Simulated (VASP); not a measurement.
A convergence study with VASP on TaC (rock salt): a few settings are varied, all else stays as given below, so the limit is that of these other settings. The cell's lengths are 1 % over those of the tabulated start and one atom is moved, so it is off equilibrium.

```
CELL_PARAMETERS angstrom
      0.00000     2.25230     2.25230
      2.25230     0.00000     2.25230
      2.25230     2.25230     0.00000
ATOMIC_POSITIONS crystal
  Ta 0.00000 0.00000 0.00000
  C  0.48655 0.51345 0.51345
```

The numbers are results of LDA (Ceperley-Alder, Perdew-Zunger), VASP's LDA PAW potentials (set 64) (plane waves; VASP), not measurements. The last row used: 900 eV cut-off, 12×12×12 Γ-centred mesh, first-order Methfessel-Paxton smearing of 0.10 eV, potentials Ta_pv C_h.

Energies of different potentials or hybrids have different zeros.

```tsv
setting	E (eV/atom)	pressure (GPa)	plane waves
ENCUT = 300, POTCAR Ta_pv C	-12.1100	-24.57	290
ENCUT = 520, POTCAR Ta_pv C	-12.0967	-17.24	636
ENCUT = 900, POTCAR Ta_pv C	-12.0998	-17.20	1424
ENCUT = 300, POTCAR Ta C	-12.1435	-25.23	290
ENCUT = 400, POTCAR Ta C	-12.1326	-18.97	432
ENCUT = 520, POTCAR Ta C	-12.1293	-18.03	636
ENCUT = 700, POTCAR Ta C	-12.1312	-18.17	982
ENCUT = 900, POTCAR Ta C	-12.1320	-18.06	1424
ENCUT = 300, POTCAR Ta_pv C_s	-12.0970	-18.19	290
ENCUT = 400, POTCAR Ta_pv C_s	(withheld)	(withheld)	432
ENCUT = 520, POTCAR Ta_pv C_s	-12.0996	-17.32	636
ENCUT = 700, POTCAR Ta_pv C_s	-12.1000	-17.26	982
ENCUT = 900, POTCAR Ta_pv C_s	-12.1001	-17.20	1424
ENCUT = 300, POTCAR Ta_pv C_h	-11.8311	-45.91	290
ENCUT = 400, POTCAR Ta_pv C_h	-11.9456	-35.32	432
ENCUT = 520, POTCAR Ta_pv C_h	-12.0500	-25.32	636
ENCUT = 700, POTCAR Ta_pv C_h	-12.0945	-18.88	982
ENCUT = 900, POTCAR Ta_pv C_h	-12.1001	-17.41	1424
```

**Question.** Complete the blanks.

**Answer.** 
- ENCUT = 400, POTCAR Ta_pv C_s, E (eV/atom): -12.0984
- ENCUT = 400, POTCAR Ta_pv C_s, pressure (GPa): -17.40

Left out are rungs that failed or repeat a setting and relaxations that didn't move; long series are thinned to 24 rows.

The compound is TaC in the rock salt structure. The cell was not relaxed at this level, it is distorted from the ideal structure. The electron count is odd and the run is not spin-polarised, which forces a metal.
